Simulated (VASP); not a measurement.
# Ge (a cell with a defect) in VASP: single point with r2SCAN

Aim: the single point of Ge (a cell with a defect) with r2SCAN.

Program: VASP 6.6.1. These are calculated values, not measurements. Logs are shortened: lines on timing, memory, paths and dates and some standing lists are left out, and cuts for length are marked.

## Step 1: The cell of the first run

The cell holds a defect, 3 atoms: a = 6.954 Å, b = 4.006 Å, c = 3.961 Å, α = 60.00°, β = 74.63°, γ = 89.47°.

## Step 2: Single point, r2SCAN

The input, POSCAR:

```
Ge
1.0
   -2.8940570000      5.5984660000      2.9389830000
    2.8131780000      0.0033610000      2.8513810000
    2.8285330000      2.7724670000     -0.0119930000
Ge
3
Direct
    0.5292310000      0.5333580000      0.9824860000
    0.0914660000      0.4150020000      0.2474080000
    0.6427530000      0.9028210000      0.2545120000
```

The input, INCAR.step1:

```
PREC = Accurate ; ENCUT = 520
ISMEAR = -1 ; SIGMA = 0.1
LREAL = False ; LASPH = True
NELM = 100 ; NBANDS = 28
GGA = PE ; ALGO = Normal
EDIFF = 1E-4 ; LWAVE = True
LCHARG = False
```

The input, INCAR.step2:

```
PREC = Accurate ; ENCUT = 520
EDIFF = 1E-7 ; ISMEAR = -1
SIGMA = 0.1 ; LREAL = False
LASPH = True ; NELM = 100
ALGO = Normal ; ISIF = 2
LWAVE = False ; LCHARG = False
METAGGA = R2SCAN ; LMIXTAU = True
NBANDS = 28 ; ISTART = 1
```

The input, KPOINTS:

```
Automatic mesh
0
Gamma
  3 5 6
  0 0.5 0.5
```

Potentials or basis: VASP PAW PBE potentials, release 64 (Ge_d).

On the command line:

```
cat potpaw_PBE.64/Ge_d/POTCAR > POTCAR
cp INCAR.step1 INCAR
mpirun -np 1 vasp_std > vasp.out
cp INCAR.step2 INCAR
mpirun -np 1 vasp_std > vasp.out
```

OUTCAR:

```text
PREC = Accurate
   ENCUT = 520
   EDIFF = 1E-7
   ISMEAR = -1
   LREAL = False
   LASPH = True
   NELM = 100
   ISIF = 2
   METAGGA = R2SCAN
   ISTART = 1

 ion  position               nearest neighbor table
   1  0.529  0.533  0.982-   3 2.38   3 2.42   3 2.46   2 2.90
   2  0.091  0.415  0.247-   1 2.90
   3  0.643  0.903  0.255-   1 2.38   1 2.42   1 2.46

  LATTYP: Found a triclinic cell.
 ALAT       =     3.9607216552
 B/A-ratio  =     1.0113158489
 C/A-ratio  =     1.7557023885
 COS(alpha) =     0.0092439135
 COS(beta)  =     0.2650610282
 COS(gamma) =     0.4999919818

  Lattice vectors:

 A1 = (  -2.8285330000,  -2.7724670000,   0.0119930000)
 A2 = (  -2.8131780000,  -0.0033610000,  -2.8513810000)
 A3 = (   2.8940570000,  -5.5984660000,  -2.9389830000)

Analysis of symmetry for initial positions (statically):
=====================================================================
 Subroutine PRICEL returns:
 Original cell was already a primitive cell.

 Routine SETGRP: Setting up the symmetry group for a
 triclinic supercell.

 Subroutine GETGRP returns: Found  1 space group operations
 (whereof  1 operations were pure point group operations)
 out of a pool of  2 trial point group operations.

The static configuration has the point symmetry C_1 .

Analysis of symmetry for dynamics (positions and initial velocities):
=====================================================================
 Subroutine PRICEL returns:
 Original cell was already a primitive cell.

 Routine SETGRP: Setting up the symmetry group for a
 triclinic supercell.

 Subroutine GETGRP returns: Found  1 space group operations
 (whereof  1 operations were pure point group operations)
 out of a pool of  2 trial point group operations.

The dynamic configuration has the point symmetry C_1 .

 Subroutine INISYM returns: Found  1 space group operations
 (whereof  1 operations are pure point group operations),
 and found     1 'primitive' translations

----------------------------------------------------------------------------------------

                                     Primitive cell

  volume of cell :      91.1149

  direct lattice vectors                    reciprocal lattice vectors
    -2.894057000  5.598466000  2.938983000    -0.086762938  0.088887328  0.085495708
[... 84 lines left out ...]
   LSORBIT =      F    spin-orbit coupling
   LASPH  =      T    aspherical Exc in radial PAW
   ENCUT  =  520.0 eV  38.22 Ry    6.18 a.u.  12.93  7.45  7.36*2*pi/ulx,y,z
   NELM   =    100;   NELMIN=  2; NELMDL=  0     # of ELM steps
   EDIFF  = 0.1E-06   stopping-criterion for ELM
   LREAL  =      F    real-space projection
   EDIFFG = 0.1E-05   stopping-criterion for IOM
   NSW    =      0    number of steps for IOM
   IBRION =     -1    ionic relax: 0-MD 1-quasi-New 2-CG
   NFREE  =      0    steps in history (QN), initial steepest desc. (CG)
   ISIF   =      2    stress and relaxation
   ISYM   =      2    0-nonsym 1-usesym 2-fastsym
   POTIM  = 0.5000    time-step for ionic-motion
   TEBEG  =    0.0;   TEEND  =   0.0 temperature during run
   PSTRESS=    0.0 pullay stress
   NELECT =      42.0000    total number of electrons
   NUPDOWN=      -1.0000    fix difference up-down
   EMIN   =  10.00;   EMAX   =-10.00  energy-range for DOS
   EFERMI =   0.00;   METHOD = LEGACY
   ISMEAR =    -1;   SIGMA  =   0.10  broadening in eV -4-tet -1-fermi 0-gaus
   EFERMI_NEDOS =   21; number of points for ismear=-14 and -15
   IALGO  =     38    algorithm
   IMIX   =      4    mixing-type and parameters
     AMIX     =   0.40;   BMIX     =  1.00
     AMIX_MAG =   1.60;   BMIX_MAG =  1.00
  volume/ion in A,a.u.               =      30.37       204.96
  Fermi-wavevector in a.u.,A,eV,Ry     =   1.264624  2.389793 21.759439  1.599274
  Thomas-Fermi vector in A             =   2.397919
   LORBIT       =      0    0 simple, 1 ext, 2 COOP (PROOUT), +10 PAW based schemes
   METAGGA = R2SCAN    functional components
   LHFCALC =     F    Hartree Fock is set to
   AEXX    =    0.0000 exact exchange contribution
   IVDW    =     0    specifies the selected vdW correction
   LEPSILON=     F    determine dielectric tensor
   LRPA    =     F    only Hartree local field effects (RPA)
 non-spin polarized calculation
  energy-cutoff  :      520.00
  volume of cell :       91.11
 maximum number of plane-waves:      2471
 NGX is ok and might be reduce to    54
   NGX = 25   NGY = 15   NGZ = 15

 number of electron      42.0000011 magnetization

 Free energy of the ion-electron system (eV)
  ---------------------------------------------------
  ext. energy  EPLUGINS =         0.00000000
  ---------------------------------------------------
  free energy    TOTEN  =       -39.14416389 eV

  energy without entropy =      -39.10594290  energy(sigma->0) =      -39.12505339

 E-fermi :   2.2376     XC(G=0):  -9.4590

 val. band max:        2.2367498772   @ k =   0.3333  -0.1000   0.4167
 cond. band min:       2.2523485466   @ k =   0.3333  -0.3000   0.4167
 fundamental gap:      0.0155986693
 Fermi energy:         2.2375608052

 k-point     1 :       0.0000    0.1000    0.0833
  band No.  band energies     occupation
      1     -23.4362      2.00000
      2     -23.4356      2.00000
      3     -23.3905      2.00000
      4     -23.3869      2.00000
      5     -23.3811      2.00000
      6     -23.0055      2.00000
[... 733 lines left out ...]
     27       8.5400      0.00000
     28       9.5678      0.00000

 [... further k-points ...]

------------------------ aborting loop because EDIFF is reached ----------------------------------------

  FORCE on cell =-STRESS in cart. coord.  units (eV):
  Direction    XX          YY          ZZ          XY          YZ          ZX
  --------------------------------------------------------------------------------------
  -------------------------------------------------------------------------------------
  Total       -2.8275685     -2.9573099     -2.8653838      1.3855698     -1.5654660      0.5361746
  in kB      -49.7203428    -52.0017330    -50.3852918     24.3640453    -27.5273640      9.4281651
  external PRESSURE =     -50.7024559 kB  Pullay stress =       0.0000000 kB

 VOLUME and BASIS-vectors are now :
 -----------------------------------------------------------------------------
  energy-cutoff  :      520.00
  volume of cell :       91.11
      direct lattice vectors                 reciprocal lattice vectors
    -2.894057000  5.598466000  2.938983000    -0.086762938  0.088887328  0.085495708
     2.813178000  0.003361000  2.851381000     0.090164967 -0.090855592  0.261857417
     2.828533000  2.772467000 -0.011993000     0.175091827  0.181308807 -0.172959648

 POSITION                                       TOTAL-FORCE (eV/Angst)
 -----------------------------------------------------------------------------------
      2.74780      5.68858      3.06442         0.999318     -0.380386     -0.578982
      1.60257      1.19939      1.44918        -0.386662      0.363644      0.366829
      1.39953      4.30709      4.46027        -0.612656      0.016742      0.212153
 -----------------------------------------------------------------------------------
    total drift:                               -0.007854     -0.005360      0.009408

  FREE ENERGIE OF THE ION-ELECTRON SYSTEM (eV)
  ---------------------------------------------------
  free  energy   TOTEN  =       -39.1441638851 eV

  energy  without entropy=      -39.1059428959  energy(sigma->0) =      -39.12505339
```

OSZICAR.step1:

```text
N       E                     dE             d eps       ncg     rms          rms(c)
DAV:   1     0.345509856222E+03    0.34551E+03   -0.22061E+04  2800   0.370E+03
DAV:   2     0.466809652684E+02   -0.29883E+03   -0.29180E+03  2520   0.722E+02
DAV:   3    -0.904895168779E+01   -0.55730E+02   -0.55250E+02  2844   0.190E+02
DAV:   4    -0.117804542971E+02   -0.27315E+01   -0.27264E+01  2828   0.494E+01
DAV:   5    -0.118381196195E+02   -0.57665E-01   -0.57660E-01  2752   0.804E+00    0.329E+00
DAV:   6    -0.115541876493E+02    0.28393E+00   -0.10895E+00  3628   0.754E+00    0.173E+00
DAV:   7    -0.115373822564E+02    0.16805E-01   -0.10077E-01  2824   0.548E+00    0.820E-01
DAV:   8    -0.115355581236E+02    0.18241E-02   -0.35151E-02  2928   0.283E+00    0.159E-01
DAV:   9    -0.115360412696E+02   -0.48315E-03   -0.71785E-03  2788   0.117E+00    0.720E-02
DAV:  10    -0.115360527857E+02   -0.11516E-04   -0.82562E-04  2944   0.747E-01
   1 F= -.11536053E+02 E0= -.11515721E+02  d E =-.406644E-01
```

Run time: 3.5 min. Hardware: 1 thread of Intel Xeon 6975P-C (Granite Rapids), shared host; peak memory 0.27 GiB.

What came out:

* Free energy: -39.1442 eV
* Pressure: -5.1 GPa
* Largest force: 1.216 eV/Å
* Band gap on the k mesh: zero (bands 21 and 22 overlap by 2.49 eV)

Forces in eV/Å, atoms in the order of the input:
```
Ge   0.999 -0.380 -0.579
Ge  -0.387  0.364  0.367
Ge  -0.613  0.017  0.212
```

Caveat: the PAW data sets were made with another functional, which shifts forces and pressure a little.
